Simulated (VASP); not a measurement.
Method: PBE GGA, VASP's PBE PAW potentials (set 64) (plane waves; VASP 6.6.1).

The input files of a VASP run:

### INCAR
```
! general
SYSTEM=BN
PREC  =Accurate
ENCUT =520
LREAL =.FALSE.
LASPH =.TRUE.

! electronic loop
EDIFF =1E-8
NELM  =100
ALGO  =Normal

! smearing
ISMEAR=0
SIGMA =0.05

! functional
GGA   =PE

! ions
IBRION=1
NSW   =30
ISIF  =2
EDIFFG=-0.001

! output
LWAVE =.FALSE.
LCHARG=.FALSE.
```

### KPOINTS
```
K-points
0
Gamma
11 11 11
0 0 0
```

File POSCAR:
```
BN
1.0
  0.0000000000   1.8005513795   1.8005513795
  1.8005513795   0.0000000000   1.8005513795
  1.8005513795   1.8005513795   0.0000000000
B N
1 1
Direct
  0.0000000000   0.0000000000   0.0000000000
  0.2500000000   0.2500000000   0.2500000000
```

POTCAR, in this order: B N (PBE.64 set). Program: vasp_std.

Output

OUTCAR:
```
 ion  position               nearest neighbor table
   1  0.000  0.000  0.000-   2 1.56   2 1.56   2 1.56   2 1.56
   2  0.250  0.250  0.250-   1 1.56   1 1.56   1 1.56   1 1.56
  LATTYP: Found a face centered cubic cell.
 ALAT       =     3.6011027590
 Subroutine PRICEL returns:
 Original cell was already a primitive cell.
 Subroutine GETGRP returns: Found 24 space group operations
The static configuration has the point symmetry T_d .
The dynamic configuration has the point symmetry T_d .
 Subroutine INISYM returns: Found 24 space group operations
 Subroutine IBZKPT returns following result:
 Found     56 irreducible k-points:

 Following reciprocal coordinates:
            Coordinates               Weight
  0.000000  0.000000  0.000000      1.000000
  0.090909  0.000000  0.000000      8.000000
  0.181818  0.000000  0.000000      8.000000
  0.272727  0.000000  0.000000      8.000000
  0.363636  0.000000  0.000000      8.000000
  0.454545  0.000000  0.000000      8.000000
  0.090909  0.090909  0.000000      6.000000
  0.181818  0.090909  0.000000     24.000000
  0.272727  0.090909  0.000000     24.000000
  0.363636  0.090909  0.000000     24.000000
  0.454545  0.090909  0.000000     24.000000
 -0.454545  0.090909  0.000000     24.000000
 -0.363636  0.090909  0.000000     24.000000
 -0.272727  0.090909  0.000000     24.000000
 -0.181818  0.090909  0.000000     24.000000
 -0.090909  0.090909  0.000000     12.000000
  0.181818  0.181818  0.000000      6.000000
  0.272727  0.181818  0.000000     24.000000
  0.363636  0.181818  0.000000     24.000000
  0.454545  0.181818  0.000000     24.000000
 -0.454545  0.181818  0.000000     24.000000
 -0.363636  0.181818  0.000000     24.000000
 -0.272727  0.181818  0.000000     24.000000
 -0.181818  0.181818  0.000000     12.000000
...
```

File OSZICAR:
```
       N       E                     dE             d eps       ncg     rms          rms(c)
DAV:   1     0.842359081365E+01    0.84236E+01   -0.52107E+03   936   0.993E+02
DAV:   2    -0.182518506933E+02   -0.26675E+02   -0.25143E+02  1216   0.173E+02
DAV:   3    -0.184279827844E+02   -0.17613E+00   -0.17613E+00  1104   0.181E+01
DAV:   4    -0.184281401029E+02   -0.15732E-03   -0.15732E-03  1224   0.440E-01
DAV:   5    -0.184281401257E+02   -0.22725E-07   -0.22725E-07  1016   0.466E-03    0.677E+00
DAV:   6    -0.175368040112E+02    0.89134E+00   -0.34171E+00  1136   0.136E+01    0.333E+00
DAV:   7    -0.174595398129E+02    0.77264E-01   -0.10125E-01  1168   0.309E+00    0.193E+00
DAV:   8    -0.174445560880E+02    0.14984E-01   -0.42256E-02  1024   0.189E+00    0.199E-01
DAV:   9    -0.174447784387E+02   -0.22235E-03   -0.54965E-04   920   0.258E-01    0.770E-02
DAV:  10    -0.174448518652E+02   -0.73427E-04   -0.13554E-04  1272   0.118E-01    0.156E-02
DAV:  11    -0.174448564501E+02   -0.45849E-05   -0.71827E-06  1008   0.266E-02    0.665E-03
DAV:  12    -0.174448564668E+02   -0.16696E-07   -0.12507E-06  1112   0.939E-03    0.449E-04
DAV:  13    -0.174448564888E+02   -0.21998E-07   -0.25767E-08   848   0.180E-03    0.172E-04
DAV:  14    -0.174448564923E+02   -0.34285E-08   -0.11441E-09   464   0.397E-04
   1 F= -.17444856E+02 E0= -.17444856E+02  d E =-.174449E+02
```

### OUTCAR
```
------------------------ aborting loop because EDIFF is reached ----------------------------------------
  FORCE on cell =-STRESS in cart. coord.  units (eV):
  Direction    XX          YY          ZZ          XY          YZ          ZX
  --------------------------------------------------------------------------------------
  Total        0.5712411      0.5712411      0.5712411      0.0000000      0.0000000     -0.0000000
  in kB       78.3941243     78.3941243     78.3941243      0.0000000      0.0000000     -0.0000000
  external PRESSURE =      78.3941243 kB  Pullay stress =       0.0000000 kB
  volume of cell :       11.67
      direct lattice vectors                 reciprocal lattice vectors
     0.000000000  1.800551380  1.800551380    -0.277692714  0.277692714  0.277692714
     1.800551380  0.000000000  1.800551380     0.277692714 -0.277692714  0.277692714
     1.800551380  1.800551380  0.000000000     0.277692714  0.277692714 -0.277692714
  FREE ENERGIE OF THE ION-ELECTRON SYSTEM (eV)
  ---------------------------------------------------
  free  energy   TOTEN  =       -17.4448564923 eV

  energy  without entropy=      -17.4448564923  energy(sigma->0) =      -17.44485649

 reached required accuracy - stopping structural energy minimisation
```
(Selected blocks of OUTCAR.)

File OUTCAR:
```
 val. band max:        7.5459119309   @ k =   0.0000   0.0000   0.0000

 cond. band min:      12.1227039848   @ k =   0.4545   0.4545   0.0000


 Fermi energy:         7.8593185345

 k-point     1 :       0.0000    0.0000    0.0000
  band No.  band energies     occupation
      1     -12.8168      2.00000
      2       7.5459      2.00000
      3       7.5459      2.00000
      4       7.5459      2.00000
      5      16.4208      0.00000
      6      16.4208      0.00000
      7      16.4208      0.00000
      8      18.0840      0.00000

 k-point     2 :       0.0909    0.0000    0.0000
  band No.  band energies     occupation
      1     -12.6138      2.00000
      2       6.4681      2.00000
      3       7.3304      2.00000
      4       7.3304      2.00000
      5      16.6794      0.00000
      6      16.7476      0.00000
      7      16.7476      0.00000
      8      18.7364      0.00000

 k-point     3 :       0.1818    0.0000    0.0000
  band No.  band energies     occupation
      1     -12.0139      2.00000
      2       4.0683      2.00000
      3       6.8244      2.00000
      4       6.8244      2.00000
      5      17.0512      0.00000
      6      17.4685      0.00000
      7      17.4685      0.00000
      8      20.2074      0.00000

 k-point     4 :       0.2727    0.0000    0.0000
  band No.  band energies     occupation
      1     -11.0525      2.00000
      2       1.3429      2.00000
      3       6.2734      2.00000
      4       6.2734      2.00000
      5      17.3963      0.00000
      6      18.0746      0.00000
      7      18.0746      0.00000
      8      21.5713      0.00000

 k-point     5 :       0.3636    0.0000    0.0000
  band No.  band energies     occupation
      1      -9.8359      2.00000
      2      -1.1842      2.00000
      3       5.8432      2.00000
      4       5.8432      2.00000
      5      17.6729      0.00000
      6      18.3078      0.00000
      7      18.3078      0.00000
...
```

The compound is BN in the zinc blende structure. This cell is one point of a volume scan, at 0.98 of the reference volume.
